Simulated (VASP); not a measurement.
# Which face does La expose?, part 4 of 5

Aim: compare the low-index faces of La at one level of theory.

VASP 6.6.1; PBE; plane waves and PAW (La).

So far. Step 4 (Surface relaxation, 8 atoms, face La(0001)): The run ended after 5 ionic steps, 0.034 eV below its first step, once the forces on the free atoms met EDIFFG = -0.03. Step 5 (Potential and states of the slab, 8 atoms, face …): The vacuum level lies 3.15 eV above the Fermi level at the upper face; both faces agree, as the slab has next to no dipole.

## (6) Surface relaxation, 12 atoms, face La(10-10)

System of this step: La(10-10). The cell holds 12 atoms: 12 La. Cell: a = 3.783 Å, b = 6.082 Å, c = 32.473 Å, α = 90.0°, β = 90.0°, γ = 90.0°. It derives from La. 12 layers of hcp La, cut at this functional's lattice. Vacuum lies along c.

Contents of INCAR:

```
SYSTEM = La
PREC = Normal
ENCUT = 320
EDIFF = 1E-05
NELM = 120
ISMEAR = 1
SIGMA = 0.15
LREAL = .FALSE.
ALGO = Fast
GGA = PE
NBANDS = 81
LASPH = .TRUE.
LORBIT = 11
LWAVE = .FALSE.
LCHARG = .FALSE.
KPAR = 4
IBRION = 2
NSW = 40
ISIF = 2
EDIFFG = -0.03
POTIM = 0.4
MAXMIX = 40
```

Contents of POSCAR:

```
La
1.0
    3.7830110689      0.0000000000      0.0000000000
    0.0000000000      6.0824390053      0.0000000000
    0.0000000000      0.0000000000     32.4729796718
La
12
Direct
    0.0000000000      0.0000000000      0.2309612500
    0.5000000000      0.0000000000      0.3318507800
    0.5000000000      0.5000000000      0.2645910900
    0.0000000000      0.0000000000      0.4327403100
    0.0000000000      0.5000000000      0.3654806300
    0.5000000000      0.0000000000      0.5336298400
    0.5000000000      0.5000000000      0.4663701600
    0.0000000000      0.0000000000      0.6345193700
    0.0000000000      0.5000000000      0.5672596900
    0.5000000000      0.0000000000      0.7354089100
    0.5000000000      0.5000000000      0.6681492200
    0.0000000000      0.5000000000      0.7690387500
```

Contents of KPOINTS:

```
Automatic mesh
0
Gamma
8 5 1
0 0 0
```

Potentials, in the order of the species: La (PBE family, release 64).

Started as:

```
$ mpirun -np 4 vasp_std
```

What it wrote:

```text
[banner, memory and clock lines left out]
running    4 mpi-ranks, on    1 nodes
 distrk:  each k-point on    1 cores,    4 groups
 distr:  one band on    1 cores,    1 groups

 POSCAR found type information on POSCAR La
 POSCAR found :  1 types and      12 ions
 LDA part: xc-table for (Slater+PW92), standard interpolation
 POSCAR, INCAR and KPOINTS ok, starting setup
 FFT: planning ... GRIDC
 FFT: planning ... GRID_SOFT
 FFT: planning ... GRID
 WAVECAR not read
 entering main loop
       N       E                     dE             d eps       ncg     rms          rms(c)
DAV:   1     0.191502946222E+04    0.19150E+04   -0.34403E+04  2518   0.136E+03
DAV:   2     0.661447738380E+03   -0.12536E+04   -0.12241E+04  3302   0.422E+02
DAV:   3     0.667174857649E+02   -0.59473E+03   -0.58875E+03  3806   0.307E+02
DAV:   4    -0.404740193482E+02   -0.10719E+03   -0.10425E+03  4359   0.130E+02
DAV:   5    -0.567688373872E+02   -0.16295E+02   -0.15794E+02  4836   0.620E+01    0.109E+01
RMM:   6    -0.679511365583E+02   -0.11182E+02   -0.93611E+01  3545   0.702E+01    0.121E+01
RMM:   7    -0.531692285844E+02    0.14782E+02   -0.42064E+01  3319   0.323E+01    0.662E+00
RMM:   8    -0.526675252397E+02    0.50170E+00   -0.23376E+01  3931   0.153E+01    0.446E+00
RMM:   9    -0.537188647454E+02   -0.10513E+01   -0.20150E+01  3975   0.937E+00    0.202E+00
RMM:  10    -0.546225181289E+02   -0.90365E+00   -0.10776E+01  4006   0.675E+00    0.129E+00
RMM:  11    -0.549815001872E+02   -0.35898E+00   -0.62980E+00  3966   0.543E+00    0.883E-01
RMM:  12    -0.553896344383E+02   -0.40813E+00   -0.33575E+00  3960   0.349E+00    0.950E-01
RMM:  13    -0.553923843513E+02   -0.27499E-02   -0.18966E+00  3993   0.279E+00    0.488E-01
RMM:  14    -0.555322054195E+02   -0.13982E+00   -0.12940E+00  4151   0.172E+00    0.473E-01
RMM:  15    -0.555831450286E+02   -0.50940E-01   -0.83663E-01  4028   0.157E+00    0.227E-01
RMM:  16    -0.556530539314E+02   -0.69909E-01   -0.72510E-01  4024   0.134E+00    0.180E-01
RMM:  17    -0.556935440170E+02   -0.40490E-01   -0.43431E-01  4347   0.924E-01    0.155E-01
RMM:  18    -0.557390454629E+02   -0.45501E-01   -0.44981E-01  4464   0.761E-01    0.205E-01
RMM:  19    -0.557700839610E+02   -0.31038E-01   -0.30772E-01  4444   0.677E-01    0.268E-01
RMM:  20    -0.558065473374E+02   -0.36463E-01   -0.34446E-01  4133   0.657E-01    0.408E-01
RMM:  21    -0.558364702390E+02   -0.29923E-01   -0.25493E-01  3945   0.591E-01    0.563E-01
RMM:  22    -0.558765038904E+02   -0.40034E-01   -0.28422E-01  3834   0.632E-01    0.817E-01
RMM:  23    -0.558824202716E+02   -0.59164E-02   -0.18277E-01  3741   0.543E-01    0.640E-01
RMM:  24    -0.559047943243E+02   -0.22374E-01   -0.20604E-01  3027   0.426E-01    0.698E-01
RMM:  25    -0.559143058409E+02   -0.95115E-02   -0.13501E-01  3102   0.430E-01    0.660E-01
RMM:  26    -0.559282305208E+02   -0.13925E-01   -0.14922E-01  3231   0.373E-01    0.662E-01
RMM:  27    -0.559361320905E+02   -0.79016E-02   -0.10262E-01  3570   0.370E-01    0.629E-01
RMM:  28    -0.559302614924E+02    0.58706E-02   -0.10736E-01  4491   0.531E-01    0.341E-01
RMM:  29    -0.559397216092E+02   -0.94601E-02   -0.83162E-02  3742   0.330E-01    0.343E-01
RMM:  30    -0.559443128782E+02   -0.45913E-02   -0.69759E-02  3271   0.277E-01    0.315E-01
[...]
RMM:  72    -0.559788412340E+02    0.45398E-04   -0.23191E-04  2010   0.597E-02    0.437E-02
RMM:  73    -0.559787859745E+02    0.55260E-04   -0.30502E-04  2271   0.637E-02    0.382E-02
RMM:  74    -0.559787931081E+02   -0.71336E-05   -0.26279E-04  2279   0.656E-02    0.309E-02
RMM:  75    -0.559788098717E+02   -0.16764E-04   -0.20213E-04  2100   0.622E-02    0.290E-02
RMM:  76    -0.559788597349E+02   -0.49863E-04   -0.11838E-04  1926   0.583E-02    0.233E-02
RMM:  77    -0.559788739491E+02   -0.14214E-04   -0.13640E-04  1858   0.499E-02    0.234E-02
RMM:  78    -0.559788706432E+02    0.33059E-05   -0.12618E-04  1884   0.472E-02    0.219E-02
RMM:  79    -0.559788619648E+02    0.86783E-05   -0.17126E-04  2093   0.530E-02    0.174E-02
RMM:  80    -0.559788700308E+02   -0.80660E-05   -0.15668E-04  2145   0.588E-02    0.114E-02
RMM:  81    -0.559788858803E+02   -0.15849E-04   -0.10617E-04  1872   0.548E-02    0.123E-02
RMM:  82    -0.559788965220E+02   -0.10642E-04   -0.84594E-05  1800   0.504E-02    0.114E-02
RMM:  83    -0.559789050746E+02   -0.85526E-05   -0.69666E-05  1781   0.501E-02
   1 F= -.55978905E+02 E0= -.55972457E+02  d E =-.559789E+02
 curvature:   0.00 expect dE= 0.000E+00 dE for cont linesearch  0.000E+00
 trial: gam= 0.00000 g(F)=  0.846E-02 g(S)=  0.000E+00 ort = 0.000E+00 (trialstep = 0.100E+01)
 search vector abs. value=  0.846E-02
 bond charge predicted
       N       E                     dE             d eps       ncg     rms          rms(c)
DAV:   1    -0.559798041856E+02   -0.90766E-03   -0.71029E-01  3364   0.258E+00    0.252E-01
RMM:   2    -0.560708436740E+02   -0.91039E-01   -0.35869E-01  3487   0.281E+00    0.119E+00
RMM:   3    -0.560114017981E+02    0.59442E-01   -0.56031E-02  3379   0.108E+00    0.383E-01
RMM:   4    -0.560053832062E+02    0.60186E-02   -0.23599E-02  3633   0.502E-01    0.349E-01
RMM:   5    -0.559928321534E+02    0.12551E-01   -0.10140E-02  3766   0.321E-01    0.280E-01
RMM:   6    -0.559876952901E+02    0.51369E-02   -0.10872E-02  3845   0.236E-01    0.214E-01
RMM:   7    -0.559849608819E+02    0.27344E-02   -0.22403E-02  3655   0.295E-01    0.116E-01
RMM:   8    -0.559861192009E+02   -0.11583E-02   -0.15493E-02  3577   0.201E-01    0.132E-01
RMM:   9    -0.559863649938E+02   -0.24579E-03   -0.37883E-03  3101   0.122E-01    0.126E-01
RMM:  10    -0.559862080435E+02    0.15695E-03   -0.13916E-03  3218   0.131E-01    0.119E-01
RMM:  11    -0.559862261240E+02   -0.18080E-04   -0.78886E-04  2831   0.660E-02    0.117E-01
RMM:  12    -0.559862409659E+02   -0.14842E-04   -0.44518E-04  2366   0.661E-02    0.122E-01
RMM:  13    -0.559863823365E+02   -0.14137E-03   -0.61443E-04  3316   0.892E-02    0.118E-01
RMM:  14    -0.559867087417E+02   -0.32641E-03   -0.71960E-04  3470   0.905E-02    0.107E-01
RMM:  15    -0.559869683077E+02   -0.25957E-03   -0.50066E-04  2873   0.680E-02    0.113E-01
RMM:  16    -0.559869484298E+02    0.19878E-04   -0.15263E-04  2336   0.566E-02    0.114E-01
RMM:  17    -0.559866784264E+02    0.27000E-03   -0.12113E-04  2423   0.698E-02    0.106E-01
RMM:  18    -0.559866448823E+02    0.33544E-04   -0.39285E-03  4026   0.178E-01    0.101E-01
RMM:  19    -0.559864602402E+02    0.18464E-03   -0.51147E-04  3039   0.847E-02    0.100E-01
RMM:  20    -0.559868336211E+02   -0.37338E-03   -0.17766E-03  3945   0.156E-01    0.108E-01
RMM:  21    -0.559866159141E+02    0.21771E-03   -0.13394E-04  2496   0.646E-02    0.973E-02
RMM:  22    -0.559869096519E+02   -0.29374E-03   -0.37349E-04  2407   0.780E-02    0.103E-01
RMM:  23    -0.559868909486E+02    0.18703E-04   -0.99697E-05  2250   0.526E-02    0.107E-01
RMM:  24    -0.559869904459E+02   -0.99497E-04   -0.11273E-04  2196   0.567E-02    0.110E-01
RMM:  25    -0.559869087717E+02    0.81674E-04   -0.22943E-05  1829   0.556E-02    0.113E-01
RMM:  26    -0.559869121738E+02   -0.34021E-05   -0.17859E-05  1652   0.473E-02
   2 F= -.55986912E+02 E0= -.55980445E+02  d E =-.800710E-02
[...]
3 F= -.56003514E+02 E0= -.55997458E+02  d E =-.246086E-01
[...]
4 F= -.56012361E+02 E0= -.56006610E+02  d E =-.334557E-01
 curvature:  -4.13 expect dE=-0.214E-02 dE for cont linesearch -0.131E-02
 ZBRENT: bracketing found
 ZBRENT: interpolating
 opt :   8.4487  next Energy=   -56.013631 (dE=-0.347E-01)
 bond charge predicted
       N       E                     dE             d eps       ncg     rms          rms(c)
DAV:   1    -0.559981974559E+02    0.14155E-01   -0.16813E+00  3236   0.401E+00    0.388E-01
RMM:   2    -0.560072912462E+02   -0.90938E-02   -0.12334E-01  3389   0.256E+00    0.120E-01
RMM:   3    -0.560122634275E+02   -0.49722E-02   -0.49340E-02  3784   0.735E-01    0.735E-02
RMM:   4    -0.560130440929E+02   -0.78067E-03   -0.81166E-03  3925   0.289E-01    0.631E-02
RMM:   5    -0.560132291919E+02   -0.18510E-03   -0.25718E-03  3953   0.150E-01    0.500E-02
RMM:   6    -0.560132769604E+02   -0.47768E-04   -0.94126E-04  3758   0.109E-01    0.322E-02
RMM:   7    -0.560133323524E+02   -0.55392E-04   -0.60538E-04  3680   0.840E-02    0.152E-02
RMM:   8    -0.560133666735E+02   -0.34321E-04   -0.35484E-04  3489   0.726E-02    0.835E-03
RMM:   9    -0.560133853894E+02   -0.18716E-04   -0.22627E-04  3200   0.686E-02    0.533E-03
RMM:  10    -0.560133996651E+02   -0.14276E-04   -0.15226E-04  2937   0.619E-02    0.423E-03
RMM:  11    -0.560134086594E+02   -0.89943E-05   -0.10268E-04  2683   0.556E-02    0.391E-03
RMM:  12    -0.560134164280E+02   -0.77686E-05   -0.75729E-05  2391   0.557E-02
   5 F= -.56013416E+02 E0= -.56007620E+02  d E =-.345114E-01
 curvature:  -4.01 expect dE=-0.741E-03 dE for cont linesearch -0.224E-03
 trial: gam=-0.05940 g(F)=  0.185E-03 g(S)=  0.000E+00 ort = 0.687E-03 (trialstep = 0.249E+01)
 search vector abs. value=  0.133E-03
 reached required accuracy - stopping structural energy minimisation
```

Run time: 23 min. Hardware: 4 MPI ranks of Intel Xeon 6975P-C (Granite Rapids), shared host; peak memory 2 GiB; 73 min of CPU time.

From OUTCAR (step 6):

```text
   k-points           NKPTS =     15   k-points in BZ     NKDIM =     15   number of bands    NBANDS=     81

   ENCUT  =  320.0 eV  23.52 Ry    4.85 a.u.   5.52  8.87 47.36*2*pi/ulx,y,z

   NELECT =     132.0000    total number of electrons

 E-fermi :   3.5620

 k-point     1 :       0.0000    0.0000    0.0000
  band No.  band energies     occupation
    ...
     59       2.4734      2.00000
     60       2.5287      2.00000
     61       2.5665      2.00000
     62       2.8951      2.00000
     63       3.3566      2.06569
     64       3.7625     -0.06763
     65       3.8571     -0.01774
     66       3.9348     -0.00247
     67       3.9725     -0.00075
     68       4.0367     -0.00007
    ...

  Total       -1.3260823     -2.4354108     -0.7416593      0.0000000      0.0000000      0.0000000
  in kB       -2.8434366     -5.2221013     -1.5902944      0.0000000      0.0000000      0.0000000
  external PRESSURE =      -3.2186107 kB  Pullay stress =       0.0000000 kB

 POSITION                                       TOTAL-FORCE (eV/Angst)
 -----------------------------------------------------------------------------------
      0.00000      0.00000      7.56206         0.000000      0.000000      0.021183
      1.89151      0.00000     10.70632         0.000000      0.000000     -0.008536
      1.89151      3.04122      8.62899         0.000000      0.000000      0.029653
      0.00000      0.00000     14.06349         0.000000      0.000000     -0.020673
      0.00000      3.04122     11.83039         0.000000      0.000000     -0.004667
      1.89151      0.00000     17.32645         0.000000      0.000000      0.023315
      1.89151      3.04122     15.14653         0.000000      0.000000     -0.023315
      0.00000      0.00000     20.64259         0.000000      0.000000      0.004667
      0.00000      3.04122     18.40949         0.000000      0.000000      0.020673
      1.89151      0.00000     23.84399         0.000000      0.000000     -0.029653
      1.89151      3.04122     21.76666         0.000000      0.000000      0.008536
      0.00000      3.04122     24.91092         0.000000      0.000000     -0.021183
 -----------------------------------------------------------------------------------
    total drift:                               -0.000000      0.000000      0.000000

  FREE ENERGIE OF THE ION-ELECTRON SYSTEM (eV)
  ---------------------------------------------------
  free  energy   TOTEN  =       -56.0134164280 eV

  energy  without entropy=      -55.9960259723  energy(sigma->0) =      -56.00761961

[... 1 part as in an earlier step ...]

[... 15 further parts left out ...]
```

The run keeps the 8 symmetry operations of its start, so it cannot find a distortion of lower symmetry.

Step by step:

| step | energy less that of the first step (eV) | largest force (eV/Å) |
| --- | --- | --- |
| 1 | 0.0000 | 0.2142 |
| 2 | -0.0080 | 0.1803 |
| 3 | -0.0246 | 0.1152 |
| 4 | -0.0335 | 0.0523 |
| 5 | -0.0345 | 0.0297 |

The atoms that moved most (Å):

| atom | dx | dy | dz | length |
| --- | --- | --- | --- | --- |
| La2 | 0.000 | 0.000 | -0.070 | 0.070 |
| La11 | 0.000 | 0.000 | 0.070 | 0.070 |
| La12 | 0.000 | 0.000 | -0.062 | 0.062 |
| La1 | 0.000 | 0.000 | 0.062 | 0.062 |
| La8 | 0.000 | 0.000 | 0.038 | 0.038 |
| La5 | 0.000 | 0.000 | -0.038 | 0.038 |
| La3 | 0.000 | 0.000 | 0.037 | 0.037 |
| La10 | 0.000 | 0.000 | -0.037 | 0.037 |

The relaxed structure:

```
La
1.0
     3.78301    0.00000    0.00000
     0.00000    6.08244    0.00000
     0.00000    0.00000   32.47298
La
12
Cartesian
  0.0000 0.0000 7.5621
  1.8915 0.0000 10.7063
  1.8915 3.0412 8.6290
  0.0000 0.0000 14.0635
  0.0000 3.0412 11.8304
  1.8915 0.0000 17.3265
  1.8915 3.0412 15.1465
  0.0000 0.0000 20.6426
  0.0000 3.0412 18.4095
  1.8915 0.0000 23.8440
  1.8915 3.0412 21.7667
  0.0000 3.0412 24.9109
```

This step gave:

| Quantity | Value |
| --- | --- |
| electronic cycles | 182 |
| electrons | 132 |
| free energy (TOTEN) | -56.0134 eV |
| energy at zero smearing | -56.0076 eV |
| Fermi energy | 3.562 eV |

The run ended after 5 ionic steps, 0.035 eV below its first step, once the forces on the free atoms met EDIFFG = -0.03.

(Continued in part 5 of 5.)

[Lines on the potential files, build, host, timing and source positions are cut from VASP's logs without a mark.]

[Logs are printed without paths, hosts, clocks, repeated set-up lines and the standing remarks that a program may print on its own settings, such as how far it seeks lower states.]

[Hosts, paths, dates, database ids (printed as entryN), source tags and the programs' standing remarks are cut or masked in the printed files.]

[Runs that stopped without an error message from VASP are left out.]

[In band tables of VASP the shares of atoms and orbitals are scaled to a sum of 1 inside the atoms' spheres.]
